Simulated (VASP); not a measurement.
Method: SCAN meta-GGA, VASP's PBE PAW potentials (set 64) (plane waves; VASP 6.6.1).

Input for VASP

**INCAR**
```
SYSTEM = Yb
PREC = Accurate
ENCUT = 520
EDIFF = 1E-6
NELM = 100
ALGO = Normal
LREAL = .FALSE.
LASPH = .TRUE.
ISMEAR = 0
SIGMA = 0.05
METAGGA = SCAN
LMIXTAU = .TRUE.
LMAXMIX = 6
LWAVE = .FALSE.
LCHARG = .FALSE.
IBRION = 2
ISIF = 3
NSW = 60
EDIFFG = -0.01
```

KPOINTS:
```
Automatic mesh
0
Gamma
8 8 8
0 0 0
```

POSCAR:
```
Yb
1
    0.0000000000     2.6515720083     2.6515720083
    2.6515720083     0.0000000000     2.6515720083
    2.6515720083     2.6515720083     0.0000000000
Yb
1
Direct
  0.0000000000   0.0000000000   0.0000000000
```

POTCAR, in this order: Yb_2 (PBE.64 set). Program: vasp_std.

What VASP printed:

File OSZICAR:
```
       N       E                     dE             d eps       ncg     rms          rms(c)
DAV:   1    -0.460595935272E+02   -0.46060E+02   -0.44655E+03   480   0.932E+02
DAV:   2    -0.503544323669E+02   -0.42948E+01   -0.42512E+01   560   0.522E+01
DAV:   3    -0.503860440885E+02   -0.31612E-01   -0.31611E-01   704   0.531E+00
DAV:   4    -0.503860754758E+02   -0.31387E-04   -0.31387E-04   576   0.135E-01
DAV:   5    -0.503860756020E+02   -0.12619E-06   -0.12609E-06   704   0.701E-03    0.878E+00
DAV:   6    -0.504531259727E+02   -0.67050E-01   -0.62140E-01   464   0.746E+00    0.511E+00
DAV:   7    -0.505878418098E+02   -0.13472E+00   -0.14020E-01   480   0.416E+00    0.174E-01
DAV:   8    -0.504720526853E+02    0.11579E+00   -0.10849E-01   472   0.343E+00    0.986E-02
DAV:   9    -0.505673206055E+02   -0.95268E-01   -0.23081E-02   488   0.165E+00    0.771E-02
DAV:  10    -0.505494718999E+02    0.17849E-01   -0.16893E-03   496   0.590E-01    0.398E-02
DAV:  11    -0.505407178497E+02    0.87541E-02   -0.74687E-03   464   0.126E+00    0.391E-02
DAV:  12    -0.505430858585E+02   -0.23680E-02   -0.64135E-04   512   0.379E-01    0.189E-02
DAV:  13    -0.505408049651E+02    0.22809E-02   -0.42993E-02   464   0.257E+00    0.101E-01
DAV:  14    -0.505411733831E+02   -0.36842E-03   -0.44279E-03   464   0.622E-01    0.997E-02
DAV:  15    -0.505411413734E+02    0.32010E-04   -0.21105E-05   720   0.419E-02    0.973E-02
DAV:  16    -0.505413491310E+02   -0.20776E-03   -0.55746E-05   464   0.952E-02    0.112E-01
DAV:  17    -0.505410378561E+02    0.31127E-03   -0.10656E-03   480   0.246E-01    0.120E-01
DAV:  18    -0.505410461287E+02   -0.82726E-05   -0.10984E-04   464   0.105E-01    0.100E-01
DAV:  19    -0.505408682981E+02    0.17783E-03   -0.53594E-04   464   0.262E-01    0.851E-02
DAV:  20    -0.505407415398E+02    0.12676E-03   -0.11046E-04   464   0.139E-01    0.930E-02
DAV:  21    -0.505408467597E+02   -0.10522E-03   -0.80287E-05   464   0.892E-02    0.970E-02
DAV:  22    -0.505407699869E+02    0.76773E-04   -0.35342E-05   464   0.526E-02    0.862E-02
DAV:  23    -0.505406631739E+02    0.10681E-03   -0.45190E-05   464   0.569E-02    0.774E-02
DAV:  24    -0.505403836921E+02    0.27948E-03   -0.15642E-04   464   0.852E-02    0.559E-02
DAV:  25    -0.505402769580E+02    0.10673E-03   -0.31717E-05   480   0.582E-02    0.492E-02
DAV:  26    -0.505401247244E+02    0.15223E-03   -0.56383E-05   464   0.620E-02    0.421E-02
DAV:  27    -0.505401310247E+02   -0.63003E-05   -0.24163E-05   464   0.637E-02    0.396E-02
DAV:  28    -0.505402472157E+02   -0.11619E-03   -0.23475E-05   464   0.556E-02    0.381E-02
DAV:  29    -0.505404320742E+02   -0.18486E-03   -0.16707E-04   464   0.162E-01    0.312E-02
DAV:  30    -0.505408420262E+02   -0.40995E-03   -0.42753E-04   464   0.174E-01    0.255E-02
DAV:  31    -0.505411522123E+02   -0.31019E-03   -0.55872E-04   464   0.207E-01    0.161E-02
DAV:  32    -0.505412639320E+02   -0.11172E-03   -0.15159E-04   464   0.111E-01    0.123E-02
DAV:  33    -0.505412803915E+02   -0.16459E-04   -0.13892E-05   496   0.450E-02    0.115E-02
DAV:  34    -0.505413365777E+02   -0.56186E-04   -0.42699E-05   464   0.797E-02    0.146E-02
DAV:  35    -0.505413368064E+02   -0.22872E-06   -0.49352E-05   464   0.107E-01    0.193E-03
DAV:  36    -0.505413344977E+02    0.23088E-05   -0.35575E-06   480   0.250E-02    0.764E-04
DAV:  37    -0.505413380250E+02   -0.35273E-05   -0.32747E-07   328   0.665E-03    0.771E-04
DAV:  38    -0.505413371811E+02    0.84393E-06   -0.22131E-06   464   0.207E-02
   1 F= -.50541337E+02 E0= -.50540996E+02  d E =-.505413E+02
```

OUTCAR:
```
------------------------ aborting loop because EDIFF is reached ----------------------------------------
  FORCE on cell =-STRESS in cart. coord.  units (eV):
  Direction    XX          YY          ZZ          XY          YZ          ZX
  --------------------------------------------------------------------------------------
  Total        0.0064048      0.0064048      0.0064048      0.0000000      0.0000000      0.0000000
  in kB        0.2752190      0.2752190      0.2752190      0.0000000      0.0000000      0.0000000
  external PRESSURE =       0.2752190 kB  Pullay stress =       0.0000000 kB
  volume of cell :       37.29
      direct lattice vectors                 reciprocal lattice vectors
     0.000000000  2.651572008  2.651572008    -0.188567385  0.188567385  0.188567385
     2.651572008  0.000000000  2.651572008     0.188567385 -0.188567385  0.188567385
     2.651572008  2.651572008  0.000000000     0.188567385  0.188567385 -0.188567385
 POSITION                                       TOTAL-FORCE (eV/Angst)
 -----------------------------------------------------------------------------------
      0.00000      0.00000      0.00000        -0.000000     -0.000000     -0.000000
 -----------------------------------------------------------------------------------
    total drift:                               -0.000000     -0.000000     -0.000000
  FREE ENERGIE OF THE ION-ELECTRON SYSTEM (eV)
  ---------------------------------------------------
  free  energy   TOTEN  =       -50.5413371811 eV

  energy  without entropy=      -50.5406544104  energy(sigma->0) =      -50.54099580

 reached required accuracy - stopping structural energy minimisation
```
(Selected blocks of OUTCAR.)

The 4f electrons are frozen in the core of the potential for divalent Yb, so the 4f levels are missing from the bands. This 4f shell is full and carries no moment.

The compound is Yb in the fcc structure. It was relaxed first, which changed the volume by -9 %. The start is the result of an earlier pass.
